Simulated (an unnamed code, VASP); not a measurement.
## H63C15N5O19: VASP beside the unnamed code

Aim: how closely do two programs agree when they are given the same cell, functional and k mesh? The cell is taken from a series of runs on this material, whose earlier steps may have relaxed, scaled, displaced or heated it; both programs get it as it stands.

Method: plane waves, with VASP 6.6.1 beside it; PBE, in the unnamed code.

## 1. The structure

The cell holds 102 atoms: 15 C, 5 N, 19 O and 63 H. Cell: a = 10.188 Å, b = 10.188 Å, c = 10.188 Å, α = 90.0°, β = 90.0°, γ = 90.0°.

## 2. VASP: single point, PBE

With cell and atoms fixed, the geometry can't cause a difference; cores, projectors, grids and the points listed under the comparison can.

Lines of VASP's logs that name or quote its potential files are left out.

Contents of INCAR:

```
SYSTEM = H63C15N5O19
PREC = Accurate
ENCUT = 600
EDIFF = 1E-06
NELM = 120
ISMEAR = -1
SIGMA = 0.05
LREAL = Auto
ALGO = Normal
GGA = PE
NBANDS = 208
LORBIT = 11
LWAVE = .FALSE.
LCHARG = .FALSE.
ISIF = 2
LASPH = .TRUE.
GGA_COMPAT = .FALSE.
EFERMI = MIDGAP
NCORE = 2
```

Contents of POSCAR:

```
H63C15N5O19
1.0
   10.1878200000      0.0000000000      0.0000000000
    0.0000000000     10.1878200000      0.0000000000
    0.0000000000      0.0000000000     10.1878200000
C N O H
15 5 19 63
Direct
    0.7961400000      0.5460500000      0.4240900000
    0.8521900000      0.4059400000      0.2354300000
    0.0287800000      0.4805800000      0.3904000000
    0.3854400000      0.5527200000      0.4007000000
    0.4050400000      0.3319400000      0.3093100000
    0.4076600000      0.3554700000      0.5394300000
    0.0329800000      0.0870300000      0.8096600000
    0.0407500000      0.3333700000      0.7727000000
    0.1345000000      0.2245700000      0.9716800000
    0.5406200000      0.1575600000      0.0366100000
    0.5938300000      0.0912900000      0.8106900000
    0.6814200000      0.2970000000      0.9000800000
    0.7062200000      0.0890000000      0.4467500000
    0.8077700000      0.9199900000      0.5642700000
    0.5756600000      0.9003900000      0.5106800000
    0.8979000000      0.4697500000      0.3541000000
    0.4035900000      0.4161000000      0.4204700000
    0.0814700000      0.2151900000      0.8457100000
    0.6229200000      0.1789200000      0.9207400000
    0.6930800000      0.9724800000      0.5103100000
    0.0902400000      0.5546600000      0.4604500000
    0.3909800000      0.4131200000      0.6436500000
    0.1625100000      0.1219100000      0.0295500000
    0.6736100000      0.3898600000      0.9808800000
    0.4740300000      0.9407200000      0.4552100000
    0.9161100000      0.6867400000      0.0971300000
    0.3098600000      0.8726700000      0.0236200000
    0.0851400000      0.1530900000      0.4249200000
    0.4447900000      0.8528000000      0.2307600000
    0.1825300000      0.6328400000      0.0716200000
[... 66 atom lines left out ...]
    0.4828100000      0.5892300000      0.9293200000
    0.5398300000      0.4588300000      0.0030600000
    0.4343000000      0.6969100000      0.7355100000
    0.4518700000      0.5385800000      0.7177300000
    0.2505200000      0.9105200000      0.6364400000
    0.3353900000      0.9630600000      0.5110300000
```

Contents of KPOINTS:

```
Automatic mesh
0
Gamma
1 1 1
0 0 0
```

PAW data sets: C, N, O and H (PBE family, release 64).

Command:

```console
> mpirun -np 8 vasp_gam
```

Numbers of over 12 decimals in the logs are rounded to 6 here.

What it wrote:

```text
[banner, memory and clock lines left out]
running    8 mpi-ranks, on    1 nodes
[...]
LDA part: xc-table for (Slater+PW92), standard interpolation
 POSCAR, INCAR and KPOINTS ok, starting setup
[...]
entering main loop
       N       E                     dE             d eps       ncg     rms          rms(c)
DAV:   1     0.212629979863E+04    0.21263E+04   -0.14772E+05   424   0.130E+03
DAV:   2    -0.336673752945E+03   -0.24630E+04   -0.23196E+04   520   0.302E+02
DAV:   3    -0.587962895094E+03   -0.25129E+03   -0.24893E+03   520   0.987E+01
DAV:   4    -0.593140013347E+03   -0.51771E+01   -0.51612E+01   512   0.158E+01
[...]
DAV:  16    -0.543042359732E+03    0.12502E-04   -0.40824E-05   520   0.259E-02    0.118E-02
DAV:  17    -0.543042359001E+03    0.73066E-06   -0.30387E-05   504   0.160E-02    0.633E-03
DAV:  18    -0.543042358585E+03    0.41575E-06   -0.35758E-06   464   0.624E-03
   1 F= -.54304236E+03 E0= -.54304236E+03  d E =-.126325E-14
```

Parts of OUTCAR (step 2):

```text
  FREE ENERGIE OF THE ION-ELECTRON SYSTEM (eV)
  ---------------------------------------------------
  free  energy   TOTEN  =      -543.0423585853 eV

  energy  without entropy=     -543.0423585853  energy(sigma->0) =     -543.04235859

[... 1 further part left out ...]
```

The run ends at a pressure of 0.90 GPa, with forces up to 6.0 eV/Å.

## 3. The unnamed code: single point, PBE

The unnamed code runs on its default PAW (the set named soft_2) files.

The same cell, functional, mesh and smearing now go to the unnamed code, which takes its cutoff from its data sets.

Contents of input.yaml:

```yaml
crystal:
  lattice:
    - [10.18782, 0.0, 0.0]
    - [0.0, 10.18782, 0.0]
    - [0.0, 0.0, 10.18782]
  atoms:
    - { symbol: C, position: [0.79614, 0.54605, 0.42409] }
    - { symbol: "N", position: [0.8979, 0.46975, 0.3541] }
    - { symbol: C, position: [0.85219, 0.40594, 0.23543] }
    - { symbol: C, position: [0.02878, 0.48058, 0.3904] }
    - { symbol: O, position: [0.09024, 0.55466, 0.46045] }
    - { symbol: H, position: [0.83709, 0.62426, 0.48221] }
    - { symbol: H, position: [0.7396, 0.59572, 0.34938] }
    - { symbol: H, position: [0.74528, 0.47002, 0.47701] }
    - { symbol: H, position: [0.94035, 0.37479, 0.1826] }
    - { symbol: H, position: [0.79594, 0.31829, 0.2607] }
    - { symbol: H, position: [0.79924, 0.47565, 0.17743] }
    - { symbol: H, position: [0.09331, 0.40216, 0.34455] }
    - { symbol: C, position: [0.38544, 0.55272, 0.4007] }
    - { symbol: "N", position: [0.40359, 0.4161, 0.42047] }
    - { symbol: C, position: [0.40504, 0.33194, 0.30931] }
    - { symbol: C, position: [0.40766, 0.35547, 0.53943] }
    - { symbol: O, position: [0.39098, 0.41312, 0.64365] }
    - { symbol: H, position: [0.29308, 0.5558, 0.33669] }
    - { symbol: H, position: [0.35895, 0.60478, 0.48893] }
    - { symbol: H, position: [0.47202, 0.59811, 0.35847] }
    - { symbol: H, position: [0.45282, 0.38386, 0.23605] }
    - { symbol: H, position: [0.46048, 0.23565, 0.33735] }
    - { symbol: H, position: [0.30673, 0.30749, 0.27306] }
    - { symbol: H, position: [0.43538, 0.25372, 0.53413] }
    - { symbol: C, position: [0.03298, 0.08703, 0.80966] }
    - { symbol: "N", position: [0.08147, 0.21519, 0.84571] }
    - { symbol: C, position: [0.04075, 0.33337, 0.7727] }
    - { symbol: C, position: [0.1345, 0.22457, 0.97168] }
    - { symbol: O, position: [0.16251, 0.12191, 0.02955] }
    - { symbol: H, position: [0.00983, 0.09149, 0.70893] }
    - { symbol: H, position: [0.1147, 0.02769, 0.83414] }
    - { symbol: H, position: [0.94321, 0.06802, 0.86959] }
    - { symbol: H, position: [0.02722, 0.41305, 0.84668] }
    - { symbol: H, position: [0.12052, 0.3403, 0.7047] }
    - { symbol: H, position: [0.94735, 0.3136, 0.72382] }
    - { symbol: H, position: [0.16308, 0.32156, 0.00574] }
    - { symbol: C, position: [0.54062, 0.15756, 0.03661] }
    - { symbol: "N", position: [0.62292, 0.17892, 0.92074] }
    - { symbol: C, position: [0.59383, 0.09129, 0.81069] }
    - { symbol: C, position: [0.68142, 0.297, 0.90008] }
    - { symbol: O, position: [0.67361, 0.38986, 0.98088] }
    - { symbol: H, position: [0.43945, 0.1646, 0.002] }
    - { symbol: H, position: [0.56639, 0.06432, 0.07351] }
    - { symbol: H, position: [0.55496, 0.23144, 0.11198] }
    - { symbol: H, position: [0.65367, 0.11929, 0.72353] }
    - { symbol: H, position: [0.61464, 0.98769, 0.84748] }
    - { symbol: H, position: [0.49115, 0.10132, 0.77821] }
    - { symbol: H, position: [0.7401, 0.29849, 0.80061] }
    - { symbol: C, position: [0.70622, 0.089, 0.44675] }
    - { symbol: "N", position: [0.69308, 0.97248, 0.51031] }
    - { symbol: C, position: [0.80777, 0.91999, 0.56427] }
    - { symbol: C, position: [0.57566, 0.90039, 0.51068] }
    - { symbol: O, position: [0.47403, 0.94072, 0.45521] }
    - { symbol: H, position: [0.73788, 0.16193, 0.51182] }
    - { symbol: H, position: [0.77994, 0.07262, 0.37164] }
    - { symbol: H, position: [0.6147, 0.12297, 0.39669] }
    - { symbol: H, position: [0.79596, 0.81886, 0.59013] }
    - { symbol: H, position: [0.88709, 0.94241, 0.49655] }
    - { symbol: H, position: [0.83382, 0.98131, 0.64724] }
    - { symbol: H, position: [0.58117, 0.81385, 0.56886] }
    - { symbol: O, position: [0.91611, 0.68674, 0.09713] }
    - { symbol: H, position: [0.9225, 0.77351, 0.14258] }
    - { symbol: H, position: [0.99429, 0.63198, 0.12003] }
    - { symbol: O, position: [0.30986, 0.87267, 0.02362] }
    - { symbol: H, position: [0.35288, 0.85325, 0.10968] }
    - { symbol: H, position: [0.26977, 0.96221, 0.02655] }
    - { symbol: O, position: [0.08514, 0.15309, 0.42492] }
    - { symbol: H, position: [0.15199, 0.10096, 0.4744] }
    - { symbol: H, position: [0.05709, 0.1031, 0.34524] }
    - { symbol: O, position: [0.44479, 0.8528, 0.23076] }
    - { symbol: H, position: [0.44958, 0.89022, 0.32137] }
    - { symbol: H, position: [0.52725, 0.80319, 0.21145] }
    - { symbol: O, position: [0.18253, 0.63284, 0.07162] }
    - { symbol: H, position: [0.18946, 0.73008, 0.0602] }
    - { symbol: H, position: [0.26125, 0.58956, 0.03208] }
    - { symbol: O, position: [0.15305, 0.81344, 0.36926] }
    - { symbol: H, position: [0.17284, 0.85838, 0.45425] }
    - { symbol: H, position: [0.13328, 0.71879, 0.38613] }
    - { symbol: O, position: [0.65742, 0.7098, 0.16216] }
    - { symbol: H, position: [0.60904, 0.6586, 0.0938] }
    - { symbol: H, position: [0.75405, 0.69812, 0.14949] }
    - { symbol: O, position: [0.00557, 0.97526, 0.20436] }
    - { symbol: H, position: [0.0544, 0.02343, 0.13415] }
    - { symbol: H, position: [0.06796, 0.91843, 0.25449] }
    - { symbol: O, position: [0.29571, 0.80709, 0.75927] }
    - { symbol: H, position: [0.29235, 0.83902, 0.85202] }
    - { symbol: H, position: [0.22262, 0.74339, 0.74394] }
    - { symbol: O, position: [0.83299, 0.68518, 0.83907] }
    - { symbol: H, position: [0.85918, 0.67631, 0.93325] }
    - { symbol: H, position: [0.74666, 0.6407, 0.82479] }
    - { symbol: O, position: [0.07263, 0.674, 0.70734] }
    - { symbol: H, position: [0.06406, 0.61654, 0.62823] }
    - { symbol: H, position: [0.99698, 0.65795, 0.76779] }
    - { symbol: O, position: [0.47702, 0.53392, 0.0102] }
    - { symbol: H, position: [0.48281, 0.58923, 0.92932] }
    - { symbol: H, position: [0.53983, 0.45883, 0.00306] }
    - { symbol: O, position: [0.4884, 0.61896, 0.76063] }
    - { symbol: H, position: [0.4343, 0.69691, 0.73551] }
    - { symbol: H, position: [0.45187, 0.53858, 0.71773] }
    - { symbol: O, position: [0.25218, 0.97432, 0.56187] }
    - { symbol: H, position: [0.25052, 0.91052, 0.63644] }
    - { symbol: H, position: [0.33539, 0.96306, 0.51103] }
kpoints:
  mp_grid: { grid: [1, 1, 1] }
hamiltonian:
  xc: pbe
scf:
  occupations: { method: fermi_dirac, width: 0.05 }
output:
  forces: true
  eigenvalues: true
  populations: true
  stress: true
```

Command:

```console
> dft run input.yaml --threads 8 --pin off --max-ram 15872MiB --backend cpu --events-out ev --progress --plain --runs-dir out
```

What it wrote:

```text
Engine: dft, aarch64-unknown-linux-gnu
Pseudopotentials: kind: paw
Pseudopotential: C, paw, valence charge 4, recommended cutoff 420 eV (normal), C.paw
Pseudopotential: N, paw, valence charge 5, recommended cutoff 420 eV (normal), N.paw
Pseudopotential: O, paw, valence charge 6, recommended cutoff 420 eV (normal), O.paw
Pseudopotential: H, paw, valence charge 1, recommended cutoff 420 eV (normal), H.paw
Functional definition: PBE
  parameter kappa = 0.804
  parameter beta = 0.066725
  exchange = pbe_x(kappa = kappa, mu = beta*pi^2/3)
  correlation = pbe_c(beta = beta)
Crystal: 102 atoms, lattice volume = 1057.411 Å³
Basis set: ecut = 420 eV, 20479 PW (Γ), exchange–correlation on 144×144×144 points (8 copies of the dense FFT grid, shifted against one another)
Bands: 233, of which v1, the nominal top of the filled ones, is band 131 counted from 1 (130 counted from 0)
Symmetry: 1 space group operations
Space group: P1 (ITA 1), of the structure as read, at distance tolerance 1.0e-4 Å
k-points: 1
Non-local potential: C, projectors of the file, l = 0: 2, l = 1: 2, l = 2: 1
Non-local potential: N, projectors of the file, l = 0: 2, l = 1: 2, l = 2: 1
Non-local potential: O, projectors of the file, l = 0: 2, l = 1: 2, l = 2: 1
Non-local potential: H, projectors of the file, l = 0: 2, l = 1: 1
PAW form: soft (Blöchl's): semilocal exchange-correlation on the pseudo side does not see the compensation charge
PAW one-centre angular grid: C, 110 points (default); XC on 64 Gauss nodes
PAW one-centre angular grid: N, 110 points (default); XC on 64 Gauss nodes
PAW one-centre angular grid: O, 110 points (default); XC on 64 Gauss nodes
PAW one-centre angular grid: H, 110 points (default); XC on 64 Gauss nodes
Initial density: superposition of atomic densities (neutral atoms: chi_scale 0, normalization atom), corrected by the library's trained network
Initial wavefunctions: pseudopotential atomic-orbital guess
Functional: x = pbe(κ = 0.804, μ = 0.219515), c = pbe(β = 0.066725)
SCF iter   1: F=—  HF=-17473.569750 eV  |F-HF|=—  |Δ(HF+E_count)|=         —  Δρ=6.43e-3  dr2=4.71e-1  ethr=1.77e-3  ⟨swp⟩=6.0  Hψ=1084  notcnv=0  defer=28
preconditioner: auto → Resta (q_TF=auto, 2.162 Å⁻¹)  ε∞=2.2  [insulator: Δε(μ)=4.086 eV  Ē_g=16.794 eV  σ=0.050 eV  W_gap=1.00  n_scr=178 (ndim 8)  ℏωp=18.5 eV  f_vac=0.259  D(μ)=0.00/eV (n_scr^D=0)  ε∞_Penn≈2.2]
SCF iter   2: F=—  HF=-17473.474422 eV  |F-HF|=—  |Δ(HF+E_count)|=   9.53e-2  Δρ=3.69e-3  dr2=1.09e-1  ethr=1.80e-4  ⟨swp⟩=2.0  Hψ=405  notcnv=0  defer=96
SCF iter   3: F=—  HF=-17473.455637 eV  |F-HF|=—  |Δ(HF+E_count)|=   1.88e-2  Δρ=1.56e-3  dr2=3.00e-2  ethr=4.17e-5  ⟨swp⟩=2.0  Hψ=274  notcnv=0  defer=96
SCF iter   4: F=—  HF=-17473.452959 eV  |F-HF|=—  |Δ(HF+E_count)|=   2.68e-3  Δρ=8.22e-4  dr2=8.98e-3  ethr=1.14e-5  ⟨swp⟩=2.0  Hψ=240  notcnv=0  defer=96
SCF iter   5: F=—  HF=-17473.451582 eV  |F-HF|=—  |Δ(HF+E_count)|=   1.38e-3  Δρ=1.84e-4  dr2=7.01e-4  ethr=3.43e-6  ⟨swp⟩=2.0  Hψ=264  notcnv=0  defer=96
SCF iter   6: F=—  HF=-17473.451619 eV  |F-HF|=—  |Δ(HF+E_count)|=   3.76e-5  Δρ=8.24e-5  dr2=9.33e-5  ethr=2.68e-7  ⟨swp⟩=2.0  Hψ=234  notcnv=0  defer=96
SCF iter   7: F=—  HF=-17473.452623 eV  |F-HF|=—  |Δ(HF+E_count)|=   1.00e-3  Δρ=4.52e-5  dr2=2.22e-5  ethr=3.56e-8  ⟨swp⟩=2.0  Hψ=364  notcnv=0  defer=96
SCF iter   8: F=—  HF=-17473.452621 eV  |F-HF|=—  |Δ(HF+E_count)|=   1.67e-6  Δρ=1.31e-5  dr2=1.43e-6  ethr=8.46e-9  ⟨swp⟩=2.0  Hψ=397  notcnv=0  defer=96
SCF iter   9: F=—  HF=-17473.452622 eV  |F-HF|=—  |Δ(HF+E_count)|=   7.50e-7  Δρ=5.18e-6  dr2=2.72e-7  ethr=5.45e-10  ⟨swp⟩=2.0  Hψ=266  notcnv=0  defer=96
SCF iter  10: F=-17473.452622 eV  HF=-17473.452622 eV  |F-HF|=3.67e-9  |Δ(HF+E_count)|=   6.03e-8  Δρ=2.27e-6  dr2=4.88e-8  ethr=3.82e-11  ⟨swp⟩=14.0  Hψ=1562  notcnv=0
SCF 1 converged in 10 iterations: F = -17473.452622 eV  dr2 = 4.88e-8
  greatest PAW one-centre occupation: 0.876 electrons in one spin orbital (limit 2), on the O atom at site 4 (counted from 0), in its partial waves of l = 0
SCF converged after 10 iterations
Free energy (F): -17473.452622 eV
Harris-Foulkes:  -17473.452622 eV  (|F-HF|=3.67e-9)
Internal energy: -17473.452622 eV  (E = F + TS)
E sigma→0 (E₀):  -17473.452622 eV
Fermi energy:    0.381649 eV
--- Per-component energies (eV) ---
  E_band       = -2327.231915
  E_kinetic    = 6226.796558
  E_local      = -19954.844826  (includes V_loc(G=0)·N_el)
  E_nonlocal   = 1659.791025
  E_hartree    = 7220.944541
  E_xc         = -2970.394573
  E_vxc        = -3766.682815  (∫ρ·V_xc dr)
  E_paw        = -5177.555789  (= ΣΔE_a)
  E_vpaw       = -934.146645  (= ΣTr[D̂ρ^β])
  E_aug_tail   = -0.033376  (compensation charges beyond the density's cutoff)
  E_ewald      = -4478.156183
  E_smearing   = -0.000000  (= −TS)
  E_closure    = 0.000000  (closes the sum)
  Σ components = -17473.452622   (vs F -17473.452622, Δ=0.00e0)
[...]
atom  30  H     -0.14603372    -0.35712014    -1.43879114
  atom  31  H      0.35240508    -1.65101941    -0.04631781
  atom  32  H      0.44781025    -0.44460984    -0.30214275
  atom  33  H      0.37126829    -0.07737192    -0.89453048
  atom  34  H      0.25809416     1.23779117    -0.92505337
  atom  35  H     -0.04854041     0.09184049    -0.14252678
  atom  36  H     -0.07251290     0.62928338     0.12257893
  atom  37  C     -0.02427529     1.05456579    -0.99099253
  atom  38  N      0.02826790     0.97277885    -0.58324693
  atom  39  C      0.71364965    -0.73579532     0.32853402
  atom  40  C      0.01006063    -0.07349622    -0.09545870
  atom  41  O      1.21393889    -1.12747982    -1.25475260
  atom  42  H     -0.36052363    -0.34403324     0.31164435
  atom  43  H     -0.14688750    -1.45826840     0.64506199
  atom  44  H      0.32022107     0.26069052    -0.05621902
  atom  45  H     -0.01382786    -0.32251616     0.61798836
  atom  46  H     -0.28805530     0.94987285    -0.85467370
  atom  47  H     -0.06453737    -0.13709511     0.28046380
  atom  48  H     -0.82828236     0.27181144     1.49104530
  atom  49  C     -0.99441271     1.51424626    -3.02316955
  atom  50  N     -4.43664463    -3.89647414     0.65390115
  atom  51  C      1.18483153     0.71283088     0.46263648
  atom  52  C      1.78251945     2.85166905    -0.47177099
  atom  53  O      0.95024609     0.17680685     0.66595937
[...]
atom  95  H      0.05763544    -0.86535403    -0.12355602
  atom  96  H     -0.32651710     0.84435075    -0.28380661
  atom  97  O      0.45469891     0.59127937    -0.23932053
  atom  98  H     -0.03612495    -0.76662617     0.41313301
  atom  99  H     -0.09044363     0.63113394     0.04704125
  atom 100  O     -0.65950132     0.23438753    -0.31645541
  atom 101  H      0.61097830     0.33401147    -0.03891534
  atom 102  H     -0.45746132    -0.23877112     0.81449604
  max |Σ_I F_I| component: 5.79e-5 eV/Å
--- Stress (GPa, compression-positive) ---
       -0.198987       0.004937      -0.429375
        0.004936       1.255959      -0.168865
       -0.429376      -0.168866       1.653480
  P = ⅓ Tr σ = 0.9035 GPa (9.035 kbar)
--- Band table (eV) ---
  k-point 0: bands = [... 127 lower, -1.7862, -1.7016, -1.6560, -1.4563, 2.2182, 2.6815, 2.7598, 3.0457, ... 98 higher]
--- Löwdin populations: 102 sites ---
  site symbol       q [e]
     0      C      4.3679
     1      N      5.0851
     2      C      4.3381
     3      C      3.6833
     4      O      6.4118
     5      H      0.7893
     6      H      0.7898
     7      H      0.7921
     8      H      0.7952
     9      H      0.8062
    10      H      0.7819
    11      H      0.8541
    12      C      4.3396
    13      N      5.0518
    14      C      4.3316
    15      C      3.6995
    16      O      6.4307
    17      H      0.8068
    18      H      0.7812
    19      H      0.7951
    20      H      0.7795
    21      H      0.8397
    22      H      0.8040
    23      H      0.8365
[...]
94      H      0.6256
    95      H      0.6285
    96      O      6.7274
    97      H      0.6255
    98      H      0.6156
    99      O      6.7142
   100      H      0.6237
   101      H      0.6231
  spilling = 0.013120 (of n_electrons = 262.000000)
```

Elapsed: 5 s, on 8 threads of Arm Neoverse V2, shared host; peak memory 1.1 GiB.

Reading the cycles: dr2 is the Hartree energy of the density residual (eV), the measure of convergence; HF is the Harris–Foulkes estimate of the energy, which meets the free energy F at convergence.

The run ends at a pressure of 0.90 GPa, with forces up to 5.9 eV/Å.

## 4. Differences

Known differences besides the potentials themselves: the cutoff is 420 eV in the unnamed code and 600 eV in VASP (PREC = Accurate, projectors in real space). Total energies have different zeros and are not compared.

Compared:

| quantity | unnamed code | VASP | difference |
| --- | --- | --- | --- |
| pressure (GPa) | 0.90 | 0.90 | 0.00 |
| gap on the k mesh (eV) | 3.675 | 3.668 | +0.006 |

Forces on 8 of the 102 atoms, those with the largest forces and the largest differences (eV/Å; atoms numbered as in POSCAR):

| atom | unnamed code x, y, z | VASP x, y, z |
| --- | --- | --- |
| C3 | -0.352, -3.007, -2.943 | -0.582, -3.302, -3.214 |
| C9 | -0.381, -0.966, -3.057 | -0.451, -0.611, -3.218 |
| C13 | -0.994, 1.514, -3.023 | -0.993, 1.558, -3.036 |
| C15 | 1.783, 2.852, -0.472 | 2.061, 2.721, -0.301 |
| N18 | -0.278, 1.500, 2.627 | -0.282, 1.517, 2.626 |
| N20 | -4.437, -3.896, 0.654 | -4.455, -3.912, 0.653 |
| O21 | -0.578, 1.689, 1.858 | -0.331, 1.993, 2.146 |
| O22 | -0.169, -0.171, 1.183 | -0.213, 0.042, 1.561 |

The forces differ by 79 meV/Å r.m.s., which is 8.8 % of the r.m.s. force of 0.895 eV/Å (both taken over all components). A gap on the mesh is an upper bound, since the band edges may lie between its points.

## 5. Outcome

```
r.m.s. force difference (single point, PBE) : 8.8 % of the r.m.s. force
```

What this shows: The r.m.s. force difference is 8.8 % of the r.m.s. force (single point, PBE), beyond the 3 % picked in this series as the mark of a large difference. What causes the difference of the single point, PBE pair stays open here. Such differences can come from data sets, numerical settings and the points named under the comparisons, not from the functional's error against experiment.

[Lines on the potential files, build, host, timing and source positions are cut from VASP's logs without a mark.]

[Logs are printed without paths, hosts, clocks, repeated set-up lines and the standing remarks that a program may print on its own settings, such as how far it seeks lower states.]

[Hosts, paths, dates, database ids (printed as entryN), source tags and the programs' standing remarks are cut or masked in the printed files.]

[VASP runs that did not converge can be left out without a line of their own.]
